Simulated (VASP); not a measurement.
A VASP calculation is set up with these files.

### INCAR
```
SYSTEM = NaI
PREC = Accurate
ENCUT = 480
EDIFF = 1E-7
NELM = 100
ALGO = Normal
LREAL = .FALSE.
LASPH = .TRUE.
ISMEAR = 0
SIGMA = 0.05
GGA = PE
LMAXMIX = 4
LWAVE = .FALSE.
LCHARG = .FALSE.
ISIF = 2
```

**POSCAR**
```
NaI
3.2566470
  0.0000000000   1.0000001455   1.0000001455
  1.0000001455   0.0000000000   1.0000001455
  1.0000001455   1.0000001455   0.0000000000
Na I
1 1
Direct
 -0.0153532123   0.0153532123   0.0153532123
  0.5000000000   0.5000000000   0.5000000000
```

File KPOINTS:
```
K-points
0
gamma
6 6 6
```

POTCAR, in this order: Na_pv I (PBE.64 set). Program: vasp_std.

Problem. Translate this PBE calculation to Quantum ESPRESSO's pw.x.

Solution. One equivalent input (not run):
```
&CONTROL
  calculation = 'scf'
  pseudo_dir = './pseudo'
  outdir = './out'
  tprnfor = .true.
  tstress = .true.
/
&SYSTEM
  ibrav = 0
  nat = 2
  ntyp = 2
  ecutwfc = 88
  occupations = 'smearing'
  smearing = 'gaussian'
  degauss = 0.003675
  input_dft = 'pbe'
/
&ELECTRONS
  conv_thr = 7.3e-09
  electron_maxstep = 100
/
ATOMIC_SPECIES
  Na 22.990 Na.upf
  I 126.904 I.upf
CELL_PARAMETERS angstrom
     0.0000000    3.2566475    3.2566475
     3.2566475    0.0000000    3.2566475
     3.2566475    3.2566475    0.0000000
ATOMIC_POSITIONS crystal
  Na  -0.0153532  0.0153532  0.0153532
  I    0.5000000  0.5000000  0.5000000
K_POINTS automatic
  6 6 6 0 0 0
```
Limits of the translation: the potentials are each code's own (VASP's PAW set, PseudoDojo norm-conserving files in pw.x), so ENCUT and ecutwfc are chosen apart and not converted; conv_thr bounds pw.x's estimated SCF error, while EDIFF bounds the energy change between steps.

The compound is NaI in the rock salt structure. This cell was strained or had an atom moved on purpose.
